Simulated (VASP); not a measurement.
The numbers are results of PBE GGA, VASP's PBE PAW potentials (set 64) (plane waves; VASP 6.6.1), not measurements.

Input for VASP

File POSCAR:
```
ZnCu
2.920550
  1.0000000000   0.0000000000   0.0000000000
  0.0000000000   1.0000000000   0.0000000000
  0.0000000000   0.0000000000   1.0000000000
Zn Cu
1 1
direct
  0.4795920000   0.4956590000   0.5014360000
  0.0204080000   0.0043410000  -0.0014360000
```

### INCAR
```
SYSTEM = ZnCu
PREC = Accurate
ENCUT = 300
EDIFF = 1E-6
NELM = 100
ALGO = Normal
LREAL = .FALSE.
LASPH = .TRUE.
ISMEAR = 0
SIGMA = 0.136
GGA = PE
LMAXMIX = 4
LWAVE = .FALSE.
LCHARG = .FALSE.
ISIF = 2
```

### KPOINTS
```
Automatic
0
gamma
  8 8 8
```

POTCAR, in this order: Zn Cu (PBE.64 set). Program: vasp_std.

Output

File OUTCAR:
```
 ion  position               nearest neighbor table
   1  0.480  0.496  0.501-   2 2.44   2 2.45   2 2.47   2 2.48   2 2.58   2 2.59   2 2.61   2 2.62
  LATTYP: Found a simple cubic cell.
 ALAT       =     2.9205500000
 Subroutine PRICEL returns:
 Original cell was already a primitive cell.
 Subroutine GETGRP returns: Found  1 space group operations
The static configuration has the point symmetry C_1 .
The dynamic configuration has the point symmetry C_1 .
 Subroutine INISYM returns: Found  1 space group operations
 Subroutine IBZKPT returns following result:
 Found    260 irreducible k-points:

 Following reciprocal coordinates:
            Coordinates               Weight
  0.000000  0.000000  0.000000      1.000000
  0.125000  0.000000  0.000000      2.000000
  0.000000  0.125000  0.000000      2.000000
  0.000000  0.000000  0.125000      2.000000
  0.250000  0.000000  0.000000      2.000000
  0.000000  0.250000  0.000000      2.000000
  0.000000  0.000000  0.250000      2.000000
  0.375000  0.000000  0.000000      2.000000
  0.000000  0.375000  0.000000      2.000000
  0.000000  0.000000  0.375000      2.000000
  0.500000  0.000000  0.000000      1.000000
  0.000000  0.500000  0.000000      1.000000
  0.000000  0.000000  0.500000      1.000000
  0.125000  0.125000  0.000000      2.000000
  0.000000  0.125000  0.125000      2.000000
  0.125000  0.000000  0.125000      2.000000
 -0.125000  0.125000  0.000000      2.000000
 -0.125000  0.000000  0.125000      2.000000
  0.000000 -0.125000  0.125000      2.000000
  0.250000  0.125000  0.000000      2.000000
  0.000000  0.250000  0.125000      2.000000
  0.125000  0.000000  0.250000      2.000000
 -0.125000  0.250000  0.000000      2.000000
 -0.250000  0.000000  0.125000      2.000000
  0.000000  0.125000  0.250000      2.000000
  0.000000 -0.250000  0.125000      2.000000
 -0.125000  0.000000  0.250000      2.000000
  0.250000  0.000000  0.125000      2.000000
  0.000000 -0.125000  0.250000      2.000000
  0.250000 -0.125000  0.000000      2.000000
  0.125000  0.250000  0.000000      2.000000
  0.375000  0.125000  0.000000      2.000000
  0.000000  0.375000  0.125000      2.000000
  0.125000  0.000000  0.375000      2.000000
 -0.125000  0.375000  0.000000      2.000000
 -0.375000  0.000000  0.125000      2.000000
  0.000000  0.125000  0.375000      2.000000
  0.000000 -0.375000  0.125000      2.000000
 -0.125000  0.000000  0.375000      2.000000
  0.375000  0.000000  0.125000      2.000000
   k-points           NKPTS =    260   k-points in BZ     NKDIM =    260   number of bands    NBANDS=     15
   number of dos      NEDOS =    301   number of ions     NIONS =      2
   total plane-waves  NPLWV =   4096
   dimension x,y,z NGX =    16 NGY =   16 NGZ =   16
   dimension x,y,z NGXF=    32 NGYF=   32 NGZF=   32
   ions per type =               1   1
   PREC   = accura    normal or accurate (medium, high low for compatibility)
   ISTART =      0    job   : 0-new  1-cont  2-samecut
   ICHARG =      2    charge: 1-file 2-atom 10-const
   ISPIN  =      1    spin polarized calculation?
   LNONCOLLINEAR =      F non collinear calculations
   LSORBIT =      F    spin-orbit coupling
   INIWAV =      1    electr: 0-lowe 1-rand  2-diag
   ENCUT  =  300.0 eV  22.05 Ry    4.70 a.u.   4.12  4.12  4.12*2*pi/ulx,y,z
   NELM   =    100;   NELMIN=  2; NELMDL= -5     # of ELM steps
   EDIFF  = 0.1E-05   stopping-criterion for ELM
   LREAL  =      F    real-space projection
   NLSPLINE    = F    spline interpolate recip. space projectors
   LMAXMIX     =    4 max onsite mixed and CHGCAR
   VOSKOWN=      0    Vosko Wilk Nusair interpolation
...
```

### OSZICAR
```
       N       E                     dE             d eps       ncg     rms          rms(c)
DAV:   1     0.892237073698E+02    0.89224E+02   -0.83476E+03  8095   0.171E+03
DAV:   2    -0.403279650372E+01   -0.93257E+02   -0.90825E+02  7856   0.278E+02
DAV:   3    -0.604396679218E+01   -0.20112E+01   -0.20070E+01  9438   0.547E+01
DAV:   4    -0.605581875915E+01   -0.11852E-01   -0.11851E-01  9067   0.365E+00
DAV:   5    -0.605595934722E+01   -0.14059E-03   -0.14059E-03  9904   0.434E-01    0.972E+00
DAV:   6    -0.586421531977E+01    0.19174E+00   -0.16775E+01  8301   0.103E+02    0.590E+00
DAV:   7    -0.496790568862E+01    0.89631E+00   -0.37887E+00  8279   0.101E+02    0.237E+00
DAV:   8    -0.496934584737E+01   -0.14402E-02   -0.17868E-01 10456   0.558E+00    0.133E+00
DAV:   9    -0.495937411189E+01    0.99717E-02   -0.20659E-02  9287   0.361E+00    0.558E-02
DAV:  10    -0.495938349324E+01   -0.93814E-05   -0.51831E-04  9256   0.273E-01    0.251E-02
DAV:  11    -0.495938492238E+01   -0.14291E-05   -0.11587E-05 10294   0.413E-02    0.115E-02
DAV:  12    -0.495938408343E+01    0.83894E-06   -0.51200E-07  5762   0.208E-02
   1 F= -.49593841E+01 E0= -.49562235E+01  d E =-.632117E-02
```

File OUTCAR:
```
------------------------ aborting loop because EDIFF is reached ----------------------------------------
  FORCE on cell =-STRESS in cart. coord.  units (eV):
  Direction    XX          YY          ZZ          XY          YZ          ZX
  --------------------------------------------------------------------------------------
  Total        0.7633254      0.9183256      0.9257209      0.0589812     -0.0041822     -0.0195884
  in kB       49.0937694     59.0627072     59.5383373      3.7934134     -0.2689836     -1.2598378
  external PRESSURE =      55.8982713 kB  Pullay stress =       0.0000000 kB
  volume of cell :       24.91
      direct lattice vectors                 reciprocal lattice vectors
     2.920550000  0.000000000  0.000000000     0.342401260  0.000000000  0.000000000
     0.000000000  2.920550000  0.000000000     0.000000000  0.342401260  0.000000000
     0.000000000  0.000000000  2.920550000     0.000000000  0.000000000  0.342401260
 POSITION                                       TOTAL-FORCE (eV/Angst)
 -----------------------------------------------------------------------------------
      1.40067      1.44760      1.46447         0.643808      0.148412     -0.049328
      0.05960      0.01268      2.91636        -0.643808     -0.148412      0.049328
 -----------------------------------------------------------------------------------
    total drift:                                0.000919     -0.001392      0.000309
  FREE ENERGIE OF THE ION-ELECTRON SYSTEM (eV)
  ---------------------------------------------------
  free  energy   TOTEN  =        -4.9593840834 eV

  energy  without entropy=       -4.9530629108  energy(sigma->0) =       -4.95622350
```
(Selected blocks of OUTCAR.)

At this cut-off the stress carries a Pulay error, which pulls relaxed volumes low.

The structure comes from a computed database's ZnCu entry; how it stands against other phases isn't given here. The cell was not relaxed at this level, atoms are displaced from their ideal sites. The electron count is odd and the run is not spin-polarised, which forces a metal.
